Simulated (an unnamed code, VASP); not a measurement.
# Cross-check of PtS2 between VASP and the unnamed code, part 2 of 2

Wanted: the spread between two codes on one cell, functional and k mesh. Of the first pair: The cell is taken from a series of runs on this material, whose earlier steps may have relaxed, scaled, displaced or heated it; both programs get it as it stands.

VASP 6.6.1 and the unnamed code.

So far. Step 2 (VASP: single point, PBEsol, pair 1): The run ends at a pressure of -3.57 GPa, with forces up to 2.3 eV/Å.

## Step 6: VASP: single point, PBEsol, start cell, pair 2

Level of this step: PBEsol; plane waves and PAW (Pt, S) (VASP).

The same cell, functional and mesh now go to VASP, with its own data sets.

File INCAR:

```
SYSTEM = PtS2
PREC = Accurate
ENCUT = 400
EDIFF = 1E-06
NELM = 120
ISMEAR = 0
SIGMA = 0.01
LREAL = .FALSE.
ALGO = Normal
GGA = PS
NBANDS = 17
LASPH = .TRUE.
LORBIT = 11
LWAVE = .FALSE.
LCHARG = .FALSE.
ISIF = 2
LDIPOL = .TRUE.
IDIPOL = 3
DIPOL = 0.5 0.5 0.339
LVHAR = .TRUE.
GGA_COMPAT = .FALSE.
EFERMI = MIDGAP
NELMDL = -8
KPAR = 2
```

File POSCAR:

```
PtS2
1.0
    3.4297732245      0.0000000000      0.0000000000
   -1.7148866123      2.9702707417      0.0000000000
    0.0000000000      0.0000000000     29.5040000000
Pt S
1 2
Direct
    0.0000000000      0.0000000000      0.3389370933
    0.3333333333      0.6666666667      0.3816078159
    0.6666666667      0.3333333333      0.2962663707
```

File KPOINTS:

```
Automatic mesh
0
Gamma
9 9 1
0 0 0
```

The projector-augmented-wave data sets are Pt and S (PBE family, release 64).

On the command line:

```bash
mpirun -np 2 vasp_std
```

Numbers of over 12 decimals in the logs are rounded to 6 here.

The program printed:

```text
[banner, memory and clock lines left out]
running    2 mpi-ranks, on    1 nodes
[...]
[... a notice as in an earlier step ...]

 LDA part: xc-table for (Slater+PW92), standard interpolation
 POSCAR, INCAR and KPOINTS ok, starting setup
[...]
entering main loop
       N       E                     dE             d eps       ncg     rms          rms(c)
DAV:   1     0.169040442524E+03    0.16904E+03   -0.63370E+03   408   0.755E+02
DAV:   2     0.115534233128E+01   -0.16789E+03   -0.15780E+03   632   0.166E+02
DAV:   3    -0.178999188116E+02   -0.19055E+02   -0.18949E+02   527   0.705E+01
DAV:   4    -0.182275212586E+02   -0.32760E+00   -0.32723E+00   572   0.111E+01
[...]
DAV:  21    -0.168647608037E+02    0.59277E-05   -0.60371E-06   548   0.124E-02    0.650E-02
DAV:  22    -0.168647568840E+02    0.39196E-05   -0.51013E-06   532   0.112E-02    0.296E-02
DAV:  23    -0.168647568356E+02    0.48405E-07   -0.34967E-07   445   0.323E-03
   1 F= -.16864757E+02 E0= -.16864757E+02  d E =0.000000E+00
```

Hardware: 2 MPI ranks of Intel Xeon Platinum 8488C (Sapphire Rapids), shared host.

From OUTCAR (step 6):

```text
  Total        2.8633858      2.8633858      0.6819285     -0.0000000      0.0000000      0.0000000
  in kB       15.2632885     15.2632885      3.6350222     -0.0000000      0.0000000      0.0000000
  external PRESSURE =      11.3871998 kB  Pullay stress =       0.0000000 kB

 POSITION                                       TOTAL-FORCE (eV/Angst)
 -----------------------------------------------------------------------------------
      0.00000      0.00000     10.00000         0.000000      0.000000      0.000000
     -0.00000      1.98018     11.25896        -0.000000     -0.000000      0.288319
      1.71489      0.99009      8.74104         0.000000     -0.000000     -0.288319
 -----------------------------------------------------------------------------------
    total drift:                               -0.000000      0.000000     -0.000028

  FREE ENERGIE OF THE ION-ELECTRON SYSTEM (eV)
  ---------------------------------------------------
  free  energy   TOTEN  =       -16.8647568356 eV

  energy  without entropy=      -16.8647568356  energy(sigma->0) =      -16.86475684

[... 3 further parts left out ...]
[key lines of the parts left out:]
E-fermi :  -3.1489
```

The run ends at a pressure of 1.14 GPa, with forces up to 0.29 eV/Å.

## Step 7: Side by side

What differs besides the data sets and the points named for the pairs above, as far as they apply: fixed occupations in the unnamed code, narrow Gaussian smearing in VASP; the data sets hold 30 valence electrons in the unnamed code (on its PAW soft_1 files) and 22 in VASP. Total energies have different zeros and are not compared.

Forces (eV/Å; atoms numbered as in POSCAR):

```tsv
atom	unnamed code x, y, z	VASP x, y, z
Pt1	0.000, 0.000, 0.000	0.000, 0.000, 0.000
S2	0.000, 0.000, 0.314	0.000, 0.000, 0.288
S3	0.000, 0.000, -0.314	0.000, 0.000, -0.288
```

The forces differ by 12 meV/Å r.m.s., which is 8.8 % of the r.m.s. force of 0.136 eV/Å (both taken over all components). VASP's last cycles still show a density residual of 3e-03, so its state may not be settled. Where the cell holds vacuum, a pressure given here is an average over it and none of the material.

## Step 8: unnamed code: relaxation, PBEsol

The two programs are compared at the cell with which this relaxation starts, whose forces are those of its first step.

The structure compared here is the start of the unnamed-code relaxation; VASP solves that cell, so the two are compared at the walk's first step.

File input.yaml:

```yaml
crystal:
  lattice:
    - [3.4651317114, 0.0, 0.0]
    - [-1.7325658557, 3.0008920895, 0.0]
    - [0.0, 0.0, 29.504]
  atoms:
    - { symbol: Pt, position: [0.0, 0.0, 0.3389370933] }
    - { symbol: S, position: [0.3333333333, 0.6666666667, 0.3808862222] }
    - { symbol: S, position: [0.6666666667, 0.3333333333, 0.2969879644] }
  periodic: [true, true, false]
kpoints:
  mp_grid: { grid: [9, 9, 1] }
hamiltonian:
  xc: pbesol
  pseudopotentials: { kind: paw, paw: { folder: soft_1 }, xc_functional: pbe }
scf:
  occupations: { method: fixed }
output:
  forces: true
  stress: true
  eigenvalues: true
relax:
  adjacent_minimum: "off"
  f_tol: 0.001
  max_steps: 60
```

On the command line:

```bash
dft run input.yaml --threads 4 --pin off --max-ram 16384MiB --backend cpu --events-out ev --progress --plain --runs-dir out
```

The program printed:

```text
[...]
Crystal: 3 atoms, lattice volume = 306.797 Å³
Basis set: ecut = 420 eV, 5985 PW (Γ), exchange–correlation on 48×48×400 points (8 copies of the dense FFT grid, shifted against one another)
Bands: 19, of which v1, the nominal top of the filled ones, is band 15 counted from 1 (14 counted from 0)
Symmetry: 12 space group operations
[...]
--- Relaxed structure (4 steps of the walk, 4 accepted, 0 SCFs on fresh bases) ---
  F+E_penalty+E_count = -14156.35040089 eV   max|allowed force component| = 1.573e-5 eV/Å
  cell:  # Å, volume = 306.7969 Å³
    - [3.465132, 0.0, 0.0]
    - [-1.732566, 3.000892, 0.0]
    - [0.0, 0.0, 29.504]
  atoms:
    - { symbol: Pt, position: [0, 0, 0.338937] }
    - { symbol: S, position: [0.333333, 0.666667, 0.381608] }
    - { symbol: S, position: [0.666667, 0.333333, 0.296266] }
[key lines of the parts left out:]
SCF converged after 4 iterations
Free energy (F): -14156.350401 eV
Fermi energy:    -6.344211 eV
P = ½ c Tr σ = 2.3915 N/m
```

Elapsed: 5.1 s, on 4 threads of Arm Neoverse V2, shared host; peak memory 0.55 GiB.

## Step 9: VASP: single point, PBEsol, start cell, pair 3

The same cell, functional and mesh now go to VASP, with its own data sets.

INCAR is that of step 6.

File POSCAR:

```
PtS2
1.0
    3.4651317114      0.0000000000      0.0000000000
   -1.7325658557      3.0008920895      0.0000000000
    0.0000000000      0.0000000000     29.5040000000
Pt S
1 2
Direct
    0.0000000000      0.0000000000      0.3389370933
    0.3333333333      0.6666666667      0.3808862189
    0.6666666667      0.3333333333      0.2969879678
```

KPOINTS is that of step 6.

On the command line:

```bash
mpirun -np 2 vasp_std
```

The program printed:

```text
[... set-up lines as in an earlier step ...]
 entering main loop
       N       E                     dE             d eps       ncg     rms          rms(c)
DAV:   1     0.166538140738E+03    0.16654E+03   -0.62286E+03   408   0.746E+02
DAV:   2     0.334076333047E-01   -0.16650E+03   -0.15702E+03   670   0.159E+02
DAV:   3    -0.179473561483E+02   -0.17981E+02   -0.17874E+02   490   0.684E+01
DAV:   4    -0.182748762307E+02   -0.32752E+00   -0.32695E+00   589   0.110E+01
[...]
DAV:  22    -0.169039567925E+02    0.51534E-05   -0.57791E-06   541   0.119E-02    0.384E-02
DAV:  23    -0.169039556179E+02    0.11746E-05   -0.95895E-07   454   0.509E-03    0.249E-02
DAV:  24    -0.169039554459E+02    0.17193E-06   -0.49582E-07   456   0.386E-03
   1 F= -.16903955E+02 E0= -.16903955E+02  d E =0.000000E+00
```

Parts of OUTCAR (step 9):

```text
  Total        2.0569501      2.0569501      0.6457324     -0.0000000     -0.0000000      0.0000000
  in kB       10.7419544     10.7419544      3.3721910     -0.0000000     -0.0000000      0.0000000
  external PRESSURE =       8.2853666 kB  Pullay stress =       0.0000000 kB

 POSITION                                       TOTAL-FORCE (eV/Angst)
 -----------------------------------------------------------------------------------
      0.00000      0.00000     10.00000         0.000000      0.000000     -0.000000
     -0.00000      2.00059     11.23767         0.000000      0.000000      0.276807
      1.73257      1.00030      8.76233        -0.000000      0.000000     -0.276807
 -----------------------------------------------------------------------------------
    total drift:                                0.000000      0.000000     -0.000019

  FREE ENERGIE OF THE ION-ELECTRON SYSTEM (eV)
  ---------------------------------------------------
  free  energy   TOTEN  =       -16.9039554459 eV

  energy  without entropy=      -16.9039554459  energy(sigma->0) =      -16.90395545

[... 1 part as in an earlier step ...]

[... 2 further parts left out ...]
[key lines of the parts left out:]
E-fermi :  -3.2084
```

The run ends at a pressure of 0.83 GPa, with forces up to 0.28 eV/Å.

## Step 10: Differences

What differs besides the data sets and the points named for the pairs above, as far as they apply: the data sets hold 30 valence electrons in the unnamed code (on its PAW soft_1 files) and 22 in VASP. Total energies have different zeros and are not compared.

Forces (eV/Å; atoms numbered as in POSCAR):

```tsv
atom	unnamed code x, y, z	VASP x, y, z
Pt1	0.000, 0.000, 0.000	0.000, 0.000, 0.000
S2	0.000, 0.000, 0.301	0.000, 0.000, 0.277
S3	0.000, 0.000, -0.301	0.000, 0.000, -0.277
```

The forces differ by 11 meV/Å r.m.s., which is 8.8 % of the r.m.s. force of 0.130 eV/Å (both taken over all components). VASP's last cycles still show a density residual of 2e-03, so its state may not be settled. Where the cell holds vacuum, a pressure given here is an average over it and none of the material.

## Step 11: Summary of results

```yaml
r_m_s_force_difference_single_point_pbesol_pair_1: 0.80 % of the r.m.s. force
r_m_s_force_difference_single_point_pbesol_start_cell_pair_2: 12 meV/Å
r_m_s_force_difference_single_point_pbesol_start_cell_pair_3: 11 meV/Å
```

The r.m.s. force difference is 12 meV/Å (single point, PBEsol, start cell, pair 2), at about the 12 meV/Å picked in this series as the mark of a large difference. The data sets hold unlike numbers of valence electrons (30 in the unnamed code and 22 in VASP), so part of the differences may come from the potentials. 12 further pairs of this series are not shown here. How closely two codes agree says nothing of how well the functional describes the real material.

[Lines on the potential files, build, host, timing and source positions are cut from VASP's logs without a mark.]

[Logs are printed without paths, hosts, clocks, repeated set-up lines and the standing remarks that a program may print on its own settings, such as how far it seeks lower states.]

[Hosts, paths, dates, database ids (printed as entryN), source tags and the programs' standing remarks are cut or masked in the printed files.]

[VASP runs that did not converge can be left out without a line of their own.]
